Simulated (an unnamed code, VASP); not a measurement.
**Cross-check of CuF between VASP and the unnamed code**

Wanted: the spread between two codes on one cell, functional and k mesh. The cell is generated by rule, not measured, and may not be a known phase. The cell is taken from a series of runs on this material, whose earlier steps may have relaxed or scaled it; both programs get it as it stands.

Program: the unnamed code. Level of theory: plane waves, with VASP 6.6.1 beside it; single point at r2SCAN. Results are calculated unless marked as measured.

The structure was built from a prototype and need not be the compound's stable phase.

## (1) Starting point

The structure is orthorhombic, space group Cmme (No. 67). Conventional cell: a = 5.477 Å, b = 10.954 Å, c = 2.738 Å, α = 90.00°, β = 90.00°, γ = 90.00°. Nearest to Cu lie 4 F at 2.20 Å. Cu has 4 F at 2.20 Å nearest. F has 4 Cu at 2.20 Å nearest. Farther neighbours and most contacts between anions are not listed.

As a file:

```cif
data_structure
_symmetry_space_group_name_H-M 'Cmme'
_symmetry_Int_Tables_number 67
_cell_length_a 5.4769
_cell_length_b 10.9539
_cell_length_c 2.7385
_cell_angle_alpha 90.000
_cell_angle_beta 90.000
_cell_angle_gamma 90.000
_cell_volume 164.29
loop_
_atom_site_label
_atom_site_type_symbol
_atom_site_symmetry_multiplicity
_atom_site_Wyckoff_symbol
_atom_site_fract_x
_atom_site_fract_y
_atom_site_fract_z
_atom_site_occupancy
Cu1 Cu 4 a 0.75000 0.50000 0.00000 1
Cu2 Cu 4 e 0.75000 0.25000 0.00000 1
F1 F 8 m 0.50000 0.62500 0.61685 1
```

## (2) VASP: single point, r2SCAN

A single point gives forces, pressure and levels at one fixed geometry, so differences don't come from the geometry; what else differs is listed under the comparison.

Lines of VASP's logs that name or quote its potential files are left out.

Input file INCAR:

```
SYSTEM = CuF
PREC = Accurate
ENCUT = 660
EDIFF = 1E-06
NELM = 120
ISMEAR = 1
SIGMA = 0.15
LREAL = .FALSE.
ALGO = Normal
METAGGA = R2SCAN
LASPH = .TRUE.
NBANDS = 44
LORBIT = 11
LWAVE = .FALSE.
LCHARG = .FALSE.
ISIF = 2
GGA_COMPAT = .FALSE.
LMIXTAU = .TRUE.
KPAR = 2
```

Input file POSCAR:

```
CuF
1.0
   -2.7384665451      0.0000000000      0.0000000000
    0.0000000000      0.0000000000     -5.4769330902
    0.0000000000     -5.4769330902     -2.7384665451
Cu F
4 4
Direct
    0.0000000000      0.7500000000      0.5000000000
    0.0000000000      0.2500000000      0.5000000000
    0.0000000000      0.5000000000      0.0000000000
    0.0000000000      0.0000000000      0.0000000000
    0.3831462811      0.6250000000      0.2500000000
    0.6168537189      0.1250000000      0.2500000000
    0.6168537189      0.3750000000      0.7500000000
    0.3831462811      0.8750000000      0.7500000000
```

Input file KPOINTS:

```
Automatic mesh
0
Gamma
12 6 6
0 0 0
```

The projector-augmented-wave data sets are Cu and F (PBE family, release 64).

The run is started by

```bash
$ mpirun -np 2 vasp_std
```

Numbers of over 12 decimals in the logs are rounded to 6 here.

What it wrote:

```text
[banner, memory and clock lines left out]
running    2 mpi-ranks, on    1 nodes
 distrk:  each k-point on    1 cores,    2 groups
 distr:  one band on    1 cores,    1 groups

 POSCAR found type information on POSCAR CuF
 POSCAR found :  2 types and       8 ions
|                                                                             |
|               ----> ADVICE to this user running VASP <----                  |
|                                                                             |
|     You enforced a specific xc type in the INCAR file but a different       |
|     [... a line on the potential file left out ...]
|     I HOPE YOU KNOW WHAT YOU ARE DOING!                                     |
|                                                                             |

 LDA part: xc-table for (None), standard interpolation
 POSCAR, INCAR and KPOINTS ok, starting setup
 FFT: planning ... GRIDC
 FFT: planning ... GRID_SOFT
 FFT: planning ... GRID
 WAVECAR not read
 entering main loop
       N       E                     dE             d eps       ncg     rms          rms(c)
DAV:   1     0.987890600584E+03    0.98789E+03   -0.40012E+04  8284   0.322E+03
DAV:   2     0.133947362724E+03   -0.85394E+03   -0.81382E+03  8028   0.673E+02
DAV:   3    -0.650440053111E+02   -0.19899E+03   -0.19161E+03  9592   0.321E+02
DAV:   4    -0.820473972479E+02   -0.17003E+02   -0.16526E+02 12312   0.102E+02
DAV:   5    -0.823150442102E+02   -0.26765E+00   -0.26674E+00 11908   0.163E+01    0.124E+01
DAV:   6    -0.699647351339E+02    0.12350E+02   -0.40658E+01 11540   0.978E+01    0.112E+01
DAV:   7    -0.611119623564E+02    0.88528E+01   -0.79136E+00 10776   0.546E+01    0.442E+00
DAV:   8    -0.621561541808E+02   -0.10442E+01   -0.25726E+00 11420   0.302E+01    0.261E+00
DAV:   9    -0.630974257702E+02   -0.94127E+00   -0.10081E+00 10776   0.205E+01    0.120E+00
DAV:  10    -0.628184462278E+02    0.27898E+00   -0.42788E-01  9848   0.799E+00    0.151E+00
DAV:  11    -0.631108553179E+02   -0.29241E+00   -0.37102E-01 11304   0.873E+00    0.685E-01
DAV:  12    -0.630798501671E+02    0.31005E-01   -0.49705E-02 10468   0.267E+00    0.220E-01
DAV:  13    -0.631370212976E+02   -0.57171E-01   -0.11740E-02 11348   0.102E+00    0.262E-01
DAV:  14    -0.631367212343E+02    0.30006E-03   -0.10914E-03  9976   0.324E-01    0.243E-01
DAV:  15    -0.631371688924E+02   -0.44766E-03   -0.23440E-04 10668   0.164E-01    0.217E-01
DAV:  16    -0.631359860105E+02    0.11829E-02   -0.77172E-04 12316   0.487E-01    0.114E-01
DAV:  17    -0.631364332491E+02   -0.44724E-03   -0.84349E-04 12540   0.359E-01    0.430E-02
DAV:  18    -0.631365060396E+02   -0.72791E-04   -0.74254E-05 12224   0.129E-01    0.187E-02
DAV:  19    -0.631365298457E+02   -0.23806E-04   -0.57777E-05 10236   0.897E-02    0.440E-03
DAV:  20    -0.631365300503E+02   -0.20460E-06   -0.21449E-06  6292   0.192E-02
   1 F= -.63136530E+02 E0= -.63146842E+02  d E =0.309365E-01
```

Hardware: 2 MPI ranks of Intel Xeon Platinum 8488C (Sapphire Rapids), shared host.

From OUTCAR (step 2):

```text
ion  position               nearest neighbor table
   1  0.000  0.750  0.500-   5 2.20   6 2.20   7 2.20   8 2.20   2 2.74   3 2.74   4 2.74   2 2.74

  LATTYP: Found a base centered orthorhombic cell.
 ALAT       =     5.4769330902
 B/A-ratio  =     2.0000000000
 C/A-ratio  =     0.5000000000

 Subroutine GETGRP returns: Found  8 space group operations
 (whereof  4 operations were pure point group operations)

The static configuration has the point symmetry C_2h.
 The point group associated with its full space group is D_2h.

 Found     91 irreducible k-points:

   k-points           NKPTS =     91   k-points in BZ     NKDIM =     91   number of bands    NBANDS=     44

   dimension x,y,z NGX =    24 NGY =   48 NGZ =   54
   dimension x,y,z NGXF=    48 NGYF=   96 NGZF=  108

   ENCUT  =  660.0 eV  48.51 Ry    6.96 a.u.   5.74 11.47 12.83*2*pi/ulx,y,z

   NELECT =      72.0000    total number of electrons

 k-points in reciprocal lattice and weights: Automatic mesh
   0.00000000  0.00000000  0.00000000       0.002
   0.08333333  0.00000000  0.00000000       0.005
   0.16666667  0.00000000  0.00000000       0.005
   0.25000000  0.00000000  0.00000000       0.005
   0.33333333  0.00000000  0.00000000       0.005
   0.41666667  0.00000000  0.00000000       0.005
   0.50000000  0.00000000  0.00000000       0.002
   0.00000000  0.16666667  0.00000000       0.009
   0.08333333  0.16666667  0.00000000       0.019
[...]
0.41666667  0.00000000  0.50000000       0.005
   0.50000000  0.00000000  0.50000000       0.002

 average (electrostatic) potential at core
       1 -69.7782       2 -69.7782       3 -69.9260       4 -69.9260       5 -79.6962
       6 -79.6962       7 -79.6962       8 -79.6962

 E-fermi :   5.0150

 k-point     1 :       0.0000    0.0000    0.0000
  band No.  band energies     occupation
    ...
     33       4.7089      2.01399
     34       4.7137      2.01556
     35       4.7213      2.01830
     36       4.7606      2.03749
     37       4.9987      1.18178
     38       9.8441      0.00000
     39      10.1669      0.00000
     40      10.1966      0.00000
     41      10.3178      0.00000
     42      11.6824      0.00000
    ...

 k-point     2 :       0.0833    0.0000    0.0000
  band No.  band energies     occupation
    ...
     33       4.7077      2.01364
     34       4.7166      2.01656
     35       4.7641      2.03953
     36       4.7727      2.04474
     37       4.9829      1.35297
     38      10.1287      0.00000
     39      10.1857      0.00000
     40      10.2158      0.00000
     41      10.3015      0.00000
     42      11.7883      0.00000
    ...

 k-point     3 :       0.1667    0.0000    0.0000
  band No.  band energies     occupation
    ...
     33       4.6941      2.00995
     34       4.7294      2.02153
     35       4.8423      2.06906
     36       4.9461      1.69383
     37       4.9469      1.68692
     38      10.2524      0.00000
     39      10.2732      0.00000
     40      10.2844      0.00000
     41      10.8790      0.00000
     42      12.0612      0.00000
    ...

  Total        1.4122599      1.9184298      1.7015178      0.0000000      0.0000000      0.0000000
  in kB       27.5450078     37.4174488     33.1867544      0.0000000      0.0000000      0.0000000
  external PRESSURE =      32.7164037 kB  Pullay stress =       0.0000000 kB

  energy-cutoff  :      660.00
  volume of cell :       82.15
      direct lattice vectors                 reciprocal lattice vectors
    -2.738466545  0.000000000  0.000000000    -0.365167872  0.000000000  0.000000000
     0.000000000  0.000000000 -5.476933090     0.000000000  0.091291968 -0.182583936
     0.000000000 -5.476933090 -2.738466545     0.000000000 -0.182583936  0.000000000

 POSITION                                       TOTAL-FORCE (eV/Angst)
 -----------------------------------------------------------------------------------
      0.00000     -2.73847     -5.47693         0.000000      0.000000      0.000000
      0.00000     -2.73847     -2.73847         0.000000      0.000000     -0.000000
      0.00000      0.00000     -2.73847         0.000000      0.000000      0.000000
      0.00000      0.00000      0.00000         0.000000      0.000000     -0.000000
     -1.04923     -1.36923     -4.10770         0.119658      0.057690      0.000000
     -1.68923     -1.36923     -1.36923        -0.119658      0.057690      0.000000
     -1.68923     -4.10770     -4.10770        -0.119658     -0.057690      0.000000
     -1.04923     -4.10770     -6.84617         0.119658     -0.057690      0.000000
 -----------------------------------------------------------------------------------
    total drift:                               -0.000000     -0.000000     -0.000000

  FREE ENERGIE OF THE ION-ELECTRON SYSTEM (eV)
  ---------------------------------------------------
  free  energy   TOTEN  =       -63.1365300503 eV

  energy  without entropy=      -63.1674665427  energy(sigma->0) =      -63.14684221

 total charge
# of ion       s       p       d       tot
------------------------------------------
    1        0.205   0.171   9.464   9.839
    2        0.205   0.171   9.464   9.839
    3        0.216   0.167   9.448   9.831
    4        0.216   0.167   9.448   9.831
    5        1.748   4.326   0.000   6.074
    6        1.748   4.326   0.000   6.074
    7        1.748   4.326   0.000   6.074
    8        1.748   4.326   0.000   6.074
--------------------------------------------------
tot          7.833  17.979  37.823  63.636

[... 3 further parts left out ...]
```

This run has no spin polarisation, although Cu can carry a moment. The PAW data sets were made with PBE, which is usual practice but a small mismatch for other functionals. Oxides and halides of Cu are often magnetic insulators, and a metal at this level, without U or exact exchange, may be an artefact.

## (3) the unnamed code: single point, r2SCAN

The unnamed code runs on its default PAW (the set named soft_2) files.

The same cell, functional, mesh and smearing now go to the unnamed code, which takes its cutoff from its data sets.

Input file input.yaml:

```yaml
crystal:
  lattice:
    - [-2.7384665451, 0.0, 0.0]
    - [0.0, 0.0, -5.4769330902]
    - [0.0, -5.4769330902, -2.7384665451]
  atoms:
    - { symbol: Cu, position: [0.0, 0.75, 0.5] }
    - { symbol: Cu, position: [0.0, 0.25, 0.5] }
    - { symbol: Cu, position: [0.0, 0.5, 1.0] }
    - { symbol: Cu, position: [0.0, 1.0, 1.0] }
    - { symbol: F, position: [0.3831462811, 0.625, 0.25] }
    - { symbol: F, position: [0.6168537189, 0.125, 0.25] }
    - { symbol: F, position: [0.6168537189, 0.375, 0.75] }
    - { symbol: F, position: [0.3831462811, 0.875, 0.75] }
kpoints:
  mp_grid: { grid: [12, 6, 6] }
hamiltonian:
  xc: r2scan
scf:
  occupations: { method: methfessel_paxton, width: 0.15 }
output:
  forces: true
  stress: true
  eigenvalues: true
  write_density: true
  write_potential: true
  elf: true
  volumetric_format: npy
```

The run is started by

```bash
$ dft run input.yaml --threads 4 --pin off --max-ram 7168MiB --backend cpu --events-out ev --progress --plain --runs-dir out
```

What it wrote:

```text
Engine: dft, aarch64-unknown-linux-gnu
Pseudopotentials: kind: paw
Pseudopotential: Cu, paw, valence charge 19, recommended cutoff 500 eV (meta_gga), Cu.paw
Pseudopotential: F, paw, valence charge 7, recommended cutoff 500 eV (meta_gga), F.paw
Functional definition: r2SCAN
  parameter k0 = 0.174
  parameter k1 = 0.065
  parameter a1 = 4.9479
  exchange = r2scan_x(k0 = k0, k1 = k1, a1 = a1)
  correlation = r2scan_c
Crystal: 8 atoms, lattice volume = 82.145 Å³
Basis set: ecut = 500 eV, 2031 PW (Γ), exchange–correlation on 80×160×180 points (64 copies of the dense FFT grid, shifted against one another)
Bands: 63, of which v1, the nominal top of the filled ones, is band 52 counted from 1 (51 counted from 0)
Symmetry: 8 space group operations
Space group: Cmme (ITA 67), of the structure as read, at distance tolerance 4.3e-5 Å
k-points: 91 of 432
Non-local potential: Cu, projectors of the file, l = 0: 3, l = 1: 2, l = 2: 3, l = 3: 1
Non-local potential: F, projectors of the file, l = 0: 2, l = 1: 2, l = 2: 1
PAW form: soft (Blöchl's): semilocal exchange-correlation on the pseudo side does not see the compensation charge
PAW frozen core: Cu, regenerated for the run's functional (the file was generated under x = pbe(κ = 0.804, μ = 0.219515), c = pbe(β = 0.066725))
PAW frozen core: F, regenerated for the run's functional (the file was generated under x = pbe(κ = 0.804, μ = 0.219515), c = pbe(β = 0.066725))
PAW one-centre angular grid: Cu, 590 points (default); XC on 160 Gauss nodes
PAW one-centre angular grid: F, 302 points (default); XC on 160 Gauss nodes
Initial density: superposition of atomic densities (neutral atoms: chi_scale 0, normalization atom), corrected by the library's trained network
Initial wavefunctions: pseudopotential atomic-orbital guess
Functional: x = r2scan, c = r2scan; τ floored in thin density (d = 2e-4 eV/Å³)
SCF iter   1: F=—  HF=-29759.795072 eV  |F-HF|=—  |Δ(HF+E_count)|=         —  Δρ=4.41e-2  dr2=8.92e-1  dr2_τ=7.87e-2  ethr=1.77e-3  ⟨swp⟩=4.7  Hψ=18005  notcnv=0  defer=16
preconditioner: auto → Kerker (q_TF=auto, 2.838 Å⁻¹)  [metal: Δε(μ)=0.001 eV  Ē_g=13.428 eV  σ=0.150 eV  W_gap=0.01  n_scr=32 (ndim 8)  ℏωp=34.8 eV  f_vac=0.000  D(μ)=6.31/eV (n_scr^D=70)]
SCF iter   2: F=—  HF=-29759.746901 eV  |F-HF|=—  |Δ(HF+E_count)|=   4.82e-2  S|Δr|=    0.00e0  Δρ=1.51e-2  dr2=1.04e-1  dr2_τ=1.35e-2  ethr=8.58e-4  ⟨swp⟩=2.0  Hψ=8985  notcnv=0  defer=479
SCF iter   3: F=—  HF=-29759.697651 eV  |F-HF|=—  |Δ(HF+E_count)|=   4.92e-2  S|Δr|=    0.00e0  Δρ=1.44e-2  dr2=1.18e-1  dr2_τ=1.84e-3  ethr=1.00e-4  ⟨swp⟩=2.0  Hψ=10326  notcnv=0  defer=479
SCF iter   4: F=—  HF=-29759.694783 eV  |F-HF|=—  |Δ(HF+E_count)|=   2.87e-3  S|Δr|=    0.00e0  Δρ=1.44e-2  dr2=1.14e-1  dr2_τ=1.00e-3  ethr=1.00e-4  ⟨swp⟩=2.0  Hψ=8633  notcnv=0  defer=475
SCF iter   5: F=—  HF=-29759.674826 eV  |F-HF|=—  |Δ(HF+E_count)|=   2.00e-2  S|Δr|=    0.00e0  Δρ=2.89e-3  dr2=4.38e-3  dr2_τ=2.43e-4  ethr=1.00e-4  ⟨swp⟩=2.0  Hψ=7071  notcnv=0  defer=475
SCF iter   6: F=—  HF=-29759.676666 eV  |F-HF|=—  |Δ(HF+E_count)|=   1.84e-3  S|Δr|=    0.00e0  Δρ=1.37e-3  dr2=7.49e-4  dr2_τ=2.87e-5  ethr=4.21e-6  ⟨swp⟩=2.0  Hψ=7085  notcnv=0  defer=475
SCF iter   7: F=—  HF=-29759.676859 eV  |F-HF|=—  |Δ(HF+E_count)|=   1.92e-4  S|Δr|=    0.00e0  Δρ=4.29e-4  dr2=5.75e-5  dr2_τ=8.50e-6  ethr=7.20e-7  ⟨swp⟩=2.0  Hψ=6960  notcnv=0  defer=475
SCF iter   8: F=—  HF=-29759.676844 eV  |F-HF|=—  |Δ(HF+E_count)|=   1.44e-5  S|Δr|=    0.00e0  Δρ=2.71e-4  dr2=5.57e-5  dr2_τ=5.67e-7  ethr=5.53e-8  ⟨swp⟩=2.0  Hψ=8084  notcnv=0  defer=475
SCF iter   9: F=—  HF=-29759.676844 eV  |F-HF|=—  |Δ(HF+E_count)|=   8.64e-9  S|Δr|=    0.00e0  Δρ=1.35e-4  dr2=1.39e-5  dr2_τ=1.82e-7  ethr=5.36e-8  ⟨swp⟩=1.0  Hψ=5258  notcnv=0  defer=475
SCF iter  10: F=—  HF=-29759.676843 eV  |F-HF|=—  |Δ(HF+E_count)|=   1.21e-6  S|Δr|=    0.00e0  Δρ=4.29e-5  dr2=8.56e-7  dr2_τ=1.53e-8  ethr=1.34e-8  ⟨swp⟩=2.0  Hψ=6889  notcnv=0  defer=475
SCF iter  11: F=—  HF=-29759.676843 eV  |F-HF|=—  |Δ(HF+E_count)|=   1.24e-7  S|Δr|=    0.00e0  Δρ=3.23e-5  dr2=4.73e-7  dr2_τ=1.35e-8  ethr=8.23e-10  ⟨swp⟩=2.0  Hψ=6985  notcnv=0  defer=475
SCF iter  12: F=—  HF=-29759.676843 eV  |F-HF|=—  |Δ(HF+E_count)|=   9.53e-8  S|Δr|=    0.00e0  Δρ=1.57e-5  dr2=2.83e-7  dr2_τ=1.83e-9  ethr=4.55e-10  ⟨swp⟩=2.0  Hψ=9521  notcnv=0  defer=475
SCF iter  13: F=—  HF=-29759.676843 eV  |F-HF|=—  |Δ(HF+E_count)|=   7.77e-9  S|Δr|=    0.00e0  Δρ=1.36e-5  dr2=1.94e-7  dr2_τ=8.71e-10  ethr=2.72e-10  ⟨swp⟩=1.0  Hψ=5258  notcnv=0  defer=475
SCF iter  14: F=-29759.676843 eV  HF=-29759.676843 eV  |F-HF|=1.24e-8  |Δ(HF+E_count)|=   1.57e-8  S|Δr|=    0.00e0  Δρ=2.69e-6  dr2=1.20e-8  dr2_τ=9.79e-11  ethr=9.62e-11  ⟨swp⟩=10.1  Hψ=35806  notcnv=0
SCF 1 converged in 14 iterations: F = -29759.676843 eV  dr2 = 1.20e-8
  greatest PAW one-centre occupation: 1.001 electrons in one spin orbital (limit 2), on the Cu atom at site 1 (counted from 0), in its partial waves of l = 1
SCF converged after 14 iterations
Stability not checked: this state was not tested for a lower state beside it, because cold or Methfessel-Paxton smearing, or corrected tetrahedra, fill the levels in a way that the test cannot read (fill_not_monotonic; see scf.lower_state_search)
Free energy (F): -29759.676843 eV
Harris-Foulkes:  -29759.676843 eV  (|F-HF|=1.24e-8)
Internal energy: -29759.708213 eV  (E = F + TS)
E sigma→0 (E₀):  -29759.684686 eV
Entropy (-TS):   0.031371 eV (3.921 meV/atom)
Fermi energy:    11.455860 eV
--- Per-component energies (eV) ---
  E_band       = -1796.822964
  E_kinetic    = 2036.051708
  E_local      = -19697.786974  (includes V_loc(G=0)·N_el)
  E_nonlocal   = 1975.549916
  E_hartree    = 8583.934128
  E_xc         = -638.647830
  E_vxc        = -938.790783  (∫ρ·V_xc dr)
  E_paw        = -7611.766707  (= ΣΔE_a)
  E_vpaw       = -2404.894801  (= ΣTr[D̂ρ^β])
  E_aug_tail   = 0.004990  (compensation charges beyond the density's cutoff)
  E_vtau       = 65.169287  (kinetic-family band-sum trace: ∫τ·v_τ [+ j·A + Jᵃ·Aᵃ] dr)
  E_ewald      = -14405.717446
  E_core_change = -1.329998  (= ΣΔE_core)
  E_smearing   = 0.031371  (= −TS)
  E_closure    = -0.000000  (closes the sum)
  Σ components = -29759.676843   (vs F -29759.676843, Δ=0.00e0)
--- Forces (eV/Å), atoms counted from 1 ---
  atom   1  Cu     0.00000000     0.00000000     0.00000000
  atom   2  Cu     0.00000000     0.00000000     0.00000000
  atom   3  Cu     0.00000000     0.00000000     0.00000000
  atom   4  Cu     0.00000000     0.00000000     0.00000000
  atom   5  F      0.15069157     0.05820835     0.00000000
  atom   6  F     -0.15069157     0.05820835     0.00000000
  atom   7  F     -0.15069157    -0.05820835     0.00000000
  atom   8  F      0.15069157    -0.05820835     0.00000000
  max |Σ_I F_I| component: 5.55e-17 eV/Å
--- Stress (GPa, compression-positive) ---
        2.823328       0.000000       0.000000
        0.000000       3.651081       0.000000
        0.000000       0.000000       3.223546
  P = ⅓ Tr σ = 3.2327 GPa (32.327 kbar)
--- Band table (eV; the first three rows and the last of 91) ---
  k-point 0: bands = [... 48 lower, 11.1496, 11.1545, 11.1610, 11.2034, 11.4417, 16.3165, 16.6302, 16.6654, ... 7 higher]
  k-point 1: bands = [... 48 lower, 11.1146, 11.1567, 11.2334, 11.2488, 11.4108, 14.9787, 16.6421, 16.7127, ... 7 higher]
  k-point 2: bands = [... 48 lower, 11.1541, 11.3295, 11.3313, 11.3611, 11.5270, 13.6275, 16.5065, 16.7071, ... 7 higher]
  k-point 90: bands = [... 48 lower, 11.2274, 11.2639, 11.3838, 11.3995, 16.6323, 16.6338, 17.0844, 17.3210, ... 7 higher]
```

Wall time 21 s (4 threads of Arm Neoverse V1, shared host).

The run ends at a pressure of 3.23 GPa, with forces up to 0.16 eV/Å.

## (4) Differences

Known differences besides the PAW data sets themselves: VASP keeps PBE cores, the unnamed code makes them for the functional; the data sets differ in valence electrons: 104 a cell in the unnamed code, 72 in VASP; the data sets hold 104 valence electrons in the unnamed code (default PAW (the set named soft_2) files) and 72 in VASP; the cutoff is 500 eV in the unnamed code and 660 eV in VASP. Total energies have different zeros and are not compared.

The two programs side by side:

```tsv
quantity	unnamed code	VASP	difference
pressure (GPa)	3.23	3.27	-0.04
```

Forces (eV/Å; atoms numbered as in POSCAR):

```tsv
atom	unnamed code x, y, z	VASP x, y, z
Cu1	0.000, 0.000, 0.000	0.000, 0.000, 0.000
Cu2	0.000, 0.000, 0.000	0.000, 0.000, 0.000
Cu3	0.000, 0.000, 0.000	0.000, 0.000, 0.000
Cu4	0.000, 0.000, 0.000	0.000, 0.000, 0.000
F5	0.151, 0.058, 0.000	0.120, 0.058, 0.000
F6	-0.151, 0.058, 0.000	-0.120, 0.058, 0.000
F7	-0.151, -0.058, 0.000	-0.120, -0.058, 0.000
F8	0.151, -0.058, 0.000	0.120, -0.058, 0.000
```

The forces differ by 13 meV/Å r.m.s., which is 23.4 % of the r.m.s. force of 0.05 eV/Å (both taken over all components).

## (5) What moves the difference

The difference is large enough to ask for its cause, so further runs change the set-up of one program at a time, as the table lists.

```tsv
run	r.m.s. force difference (meV/Å)
as above	13
VASP with the data sets Cu_sv_GW and F and a cutoff of 770 eV	1.3
```

(Continued in part 2 of 2.)

[Lines on the potential files, build, host, timing and source positions are cut from VASP's logs without a mark.]

[Logs are printed without paths, hosts, clocks, repeated set-up lines and the standing remarks that a program may print on its own settings, such as how far it seeks lower states.]

[Hosts, paths, dates, database ids (printed as entryN), source tags and the programs' standing remarks are cut or masked in the printed files.]
